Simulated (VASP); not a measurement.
Computed with PBE GGA, VASP's PBE PAW potentials (set 64) (plane waves; VASP).

The input files of a VASP run:

KPOINTS:
```
Automatic mesh
0
G
4 4 4
```

File POSCAR:
```
Ga5In3As8
1
   -0.0051544578     5.9271017436     5.9271017436
    5.9219472858     0.0000000000     5.9219472858
    5.9219472858     5.9219472858     0.0000000000
Ga As In
5 8 3
Direct
  0.9994822287   0.9999066425   0.9999066425
  0.9994822287   0.9999066425   0.5007044863
  0.9994822287   0.5007044863   0.9999066425
  0.9997242220   0.5000919260   0.5000919260
  0.5008593188   0.9997135604   0.9997135604
  0.1248539852   0.1250486716   0.1250486716
  0.1111511810   0.1296729911   0.6295879140
  0.1111511810   0.6295879140   0.1296729911
  0.1111511810   0.6295879140   0.6295879140
  0.6345827644   0.1152702243   0.1152702243
  0.6345827644   0.1152702243   0.6348767869
  0.6345827644   0.6348767869   0.1152702243
  0.6405924086   0.6198025305   0.6198025305
  0.4994405143   0.0006833790   0.4999380533
  0.4994405143   0.4999380533   0.0006833790
  0.4994405143   0.4999380533   0.4999380533
```

### INCAR
```
SYSTEM = Ga5In3As8
PREC = Accurate
ENCUT = 400
EDIFF = 1E-6
NELM = 100
ALGO = Normal
LREAL = Auto
LASPH = .TRUE.
ISMEAR = 1
SIGMA = 0.1
GGA = PE
LMAXMIX = 4
LWAVE = .FALSE.
LCHARG = .FALSE.
IBRION = 2
ISIF = 3
NSW = 60
EDIFFG = -0.02
```

POTCAR, in this order: Ga_d As In_d (PBE.64 set). Program: vasp_std.

What VASP printed:

**OSZICAR**
```
       N       E                     dE             d eps       ncg     rms          rms(c)
DAV:   1     0.141003104168E+04    0.14100E+04   -0.53557E+04  2330   0.183E+03
DAV:   2     0.208813053236E+03   -0.12012E+04   -0.11663E+04  2420   0.530E+02
DAV:   3    -0.415338404802E+02   -0.25035E+03   -0.23686E+03  2582   0.209E+02
DAV:   4    -0.644766514346E+02   -0.22943E+02   -0.22468E+02  2784   0.599E+01
DAV:   5    -0.656026638110E+02   -0.11260E+01   -0.11160E+01  3056   0.142E+01    0.112E+01
DAV:   6    -0.641983669602E+02    0.14043E+01   -0.30224E+00  3202   0.126E+01    0.529E+00
DAV:   7    -0.640825727356E+02    0.11579E+00   -0.15417E+00  3000   0.401E+00    0.184E+00
DAV:   8    -0.640895229693E+02   -0.69502E-02   -0.23411E-01  2748   0.434E+00    0.607E-01
DAV:   9    -0.640916136700E+02   -0.20907E-02   -0.29823E-02  2560   0.169E+00    0.401E-01
DAV:  10    -0.640921793840E+02   -0.56571E-03   -0.98500E-03  3222   0.101E+00    0.361E-01
DAV:  11    -0.640930751104E+02   -0.89573E-03   -0.46806E-03  2624   0.517E-01    0.493E-02
DAV:  12    -0.640930737503E+02    0.13601E-05   -0.86352E-04  3452   0.180E-01    0.485E-02
DAV:  13    -0.640930765584E+02   -0.28080E-05   -0.13435E-04  2832   0.106E-01    0.119E-02
DAV:  14    -0.640930800868E+02   -0.35284E-05   -0.36289E-05  3298   0.360E-02    0.106E-02
DAV:  15    -0.640930807109E+02   -0.62415E-06   -0.47858E-06  1840   0.109E-02
   1 F= -.64093081E+02 E0= -.64093338E+02  d E =-.640931E+02
       N       E                     dE             d eps       ncg     rms          rms(c)
DAV:   1    -0.641111249143E+02   -0.18045E-01   -0.46920E-01  3194   0.514E+00    0.846E-01
DAV:   2    -0.640973650818E+02    0.13760E-01   -0.49732E-02  3008   0.193E+00    0.349E-01
DAV:   3    -0.640942068680E+02    0.31582E-02   -0.87162E-03  3014   0.767E-01    0.107E-01
DAV:   4    -0.640940339060E+02    0.17296E-03   -0.14649E-03  2810   0.319E-01    0.725E-02
DAV:   5    -0.640940154612E+02    0.18445E-04   -0.19284E-04  2996   0.182E-01    0.461E-02
DAV:   6    -0.640940215994E+02   -0.61382E-05   -0.77619E-05  3756   0.584E-02    0.683E-03
DAV:   7    -0.640940200089E+02    0.15904E-05   -0.57292E-06  2230   0.242E-02    0.693E-03
DAV:   8    -0.640940194641E+02    0.54485E-06   -0.27198E-06  1630   0.956E-03
   2 F= -.64094019E+02 E0= -.64094270E+02  d E =-.938753E-03
       N       E                     dE             d eps       ncg     rms          rms(c)
DAV:   1    -0.640943748444E+02   -0.35484E-03   -0.90928E-03  3184   0.721E-01    0.117E-01
DAV:   2    -0.640941142392E+02    0.26061E-03   -0.95480E-04  3010   0.266E-01    0.489E-02
DAV:   3    -0.640940494504E+02    0.64789E-04   -0.16989E-04  3024   0.109E-01    0.137E-02
DAV:   4    -0.640940422983E+02    0.71521E-05   -0.28718E-05  2740   0.472E-02    0.959E-03
DAV:   5    -0.640940404151E+02    0.18832E-05   -0.34152E-06  1806   0.239E-02    0.477E-03
DAV:   6    -0.640940397931E+02    0.62200E-06   -0.10180E-06  1332   0.935E-03
   3 F= -.64094040E+02 E0= -.64094291E+02  d E =-.959082E-03
       N       E                     dE             d eps       ncg     rms          rms(c)
DAV:   1    -0.640941187531E+02   -0.78338E-04   -0.59566E-02  3068   0.779E-01    0.966E-02
DAV:   2    -0.640942609048E+02   -0.14215E-03   -0.23865E-03  3160   0.249E-01    0.426E-02
DAV:   3    -0.640942380213E+02    0.22883E-04   -0.11810E-04  3496   0.650E-02    0.273E-02
DAV:   4    -0.640942260321E+02    0.11989E-04   -0.19785E-05  3088   0.354E-02    0.966E-03
DAV:   5    -0.640942247972E+02    0.12349E-05   -0.76287E-06  2392   0.207E-02    0.416E-03
DAV:   6    -0.640942245728E+02    0.22449E-06   -0.16526E-06  1568   0.163E-02
   4 F= -.64094225E+02 E0= -.64094492E+02  d E =-.184780E-03
```

### OUTCAR
```
------------------------ aborting loop because EDIFF is reached ----------------------------------------
  FORCE on cell =-STRESS in cart. coord.  units (eV):
  Direction    XX          YY          ZZ          XY          YZ          ZX
  --------------------------------------------------------------------------------------
  Total        0.0276930      0.0276930      0.0276930     -0.0230014      0.0230014     -0.0230014
  in kB        0.1070206      0.1070206      0.1070206     -0.0888898      0.0888898     -0.0888898
  external PRESSURE =       0.1070206 kB  Pullay stress =       0.0000000 kB
  volume of cell :      414.58
      direct lattice vectors                 reciprocal lattice vectors
    -0.006157523  5.921342991  5.921342991    -0.084396422  0.084396422  0.084396422
     5.915185468  0.000000000  5.915185468     0.084484276 -0.084484276  0.084572130
     5.915185468  5.915185468  0.000000000     0.084484276  0.084572130 -0.084484276
 POSITION                                       TOTAL-FORCE (eV/Angst)
 -----------------------------------------------------------------------------------
     11.82297     11.83332     11.83332        -0.000922      0.003153      0.003153
      8.86982      8.88018     11.83332        -0.003153      0.000922      0.003153
      8.86982     11.83332      8.88018        -0.003153      0.003153      0.000922
      5.91456      2.95822      2.95822        -0.002549      0.002549      0.002549
     11.82520      8.87795      8.87795         0.004565     -0.004565     -0.004565
      1.47823      1.47937      1.47937        -0.000905      0.000905      0.000905
      4.48994      4.38284      1.42589         0.001723     -0.001723     -0.000600
      4.48994      1.42589      4.38284         0.001723     -0.000600     -0.001723
      7.44689      4.38284      4.38284         0.000600     -0.001723     -0.001723
      1.35857      4.43980      4.43980        -0.006055      0.001868      0.001868
      4.43298      7.51420      4.43980        -0.001868      0.006055      0.001868
      4.43298      4.43980      7.51420        -0.001868      0.001868      0.006055
      7.32851      7.45946      7.45946        -0.001652      0.001652      0.001652
      2.96082      5.91196      2.96113         0.007223     -0.007223      0.000931
      2.96082      2.96113      5.91196         0.007223      0.000931     -0.007223
      5.91165      5.91196      5.91196        -0.000931     -0.007223     -0.007223
 -----------------------------------------------------------------------------------
    total drift:                               -0.002775      0.002810      0.002811
  FREE ENERGIE OF THE ION-ELECTRON SYSTEM (eV)
  ---------------------------------------------------
  free  energy   TOTEN  =       -64.0942245728 eV

  energy  without entropy=      -64.0950264875  energy(sigma->0) =      -64.09449188

 reached required accuracy - stopping structural energy minimisation
```
(Selected blocks of OUTCAR.)

CONTCAR:
```
Ga5In3As8
   1.00000000000000
    -0.0061575234842470    5.9213429912080873    5.9213429912080873
     5.9151854677238420    0.0000000000000000    5.9151854677238420
     5.9151854677238420    5.9151854677238420    0.0000000000000000
  Ga              As              In
     5     8     3
Direct
     0.9995644258066183    0.9998943473355658    0.9998943473355658
     0.9995644258066183    0.9998943473355658    0.5006468795222574
     0.9995644258066183    0.5006468795222574    0.9998943473355658
     0.0001583483110523    0.4999472172296516    0.4999472172296516
     0.5005291336975222    0.9998236221008237    0.9998236221008237
     0.1249496348291852    0.1250167883902693    0.1250167883902693
     0.1113003772273639    0.1296389480214171    0.6295303374256068
     0.1113003772273639    0.6295303374256068    0.1296389480214171
     0.1113003772273639    0.6295303374256068    0.6295303374256068
     0.6347475147180943    0.1151681547990762    0.1151681547990762
     0.6347475147180943    0.1151681547990762    0.6349161755837516
     0.6347475147180943    0.6349161755837516    0.1151681547990762
     0.6406029820979922    0.6197990060006722    0.6197990060006722
     0.4989743158693384    0.0011040724897524    0.4999608057704538
     0.4989743158693384    0.4999608057704538    0.0011040724897524
     0.4989743158693384    0.4999608057704538    0.4999608057704538
```

**OUTCAR**
```
 val. band max:        3.6033176021   @ k =   0.0000   0.0000   0.0000

 cond. band min:       3.7019302380   @ k =   0.0000   0.0000   0.0000


 Fermi energy:         3.6877601977

 k-point     1 :       0.0000    0.0000    0.0000
  band No.  band energies     occupation
      1     -11.1609      2.00000
      2     -11.1609      2.00000
      3     -11.1598      2.00000
      4     -11.1459      2.00000
      5     -11.1349      2.00000
      6     -11.1349      2.00000
      7     -11.1075      2.00000
      8     -11.0977      2.00000
      9     -11.0977      2.00000
     10     -11.0910      2.00000
     11     -11.0858      2.00000
     12     -11.0858      2.00000
     13     -11.0760      2.00000
     14     -11.0719      2.00000
     15     -11.0719      2.00000
     16     -11.0649      2.00000
     17     -11.0590      2.00000
     18     -11.0590      2.00000
     19     -11.0561      2.00000
     20     -11.0561      2.00000
     21     -11.0479      2.00000
     22     -11.0306      2.00000
     23     -11.0306      2.00000
     24     -11.0303      2.00000
     25     -11.0303      2.00000
     26     -10.7280      2.00000
     27     -10.6601      2.00000
     28     -10.6601      2.00000
     29     -10.6340      2.00000
     30     -10.5773      2.00000
     31     -10.5773      2.00000
     32     -10.5731      2.00000
     33     -10.5731      2.00000
     34     -10.5465      2.00000
     35     -10.5163      2.00000
     36     -10.4918      2.00000
     37     -10.4918      2.00000
     38     -10.4872      2.00000
     39     -10.4872      2.00000
     40     -10.4642      2.00000
     41      -8.3580      2.00000
     42      -6.9047      2.00000
     43      -6.8807      2.00000
     44      -6.8807      2.00000
     45      -6.8616      2.00000
     46      -6.2810      2.00000
     47      -6.2810      2.00000
     48      -6.2523      2.00000
     49      -2.8145      2.00000
     50      -2.6546      2.00000
     51      -2.6546      2.00000
...
```

Unless said otherwise, spin-orbit coupling is left out, though it shifts the bands of the heavy elements here.
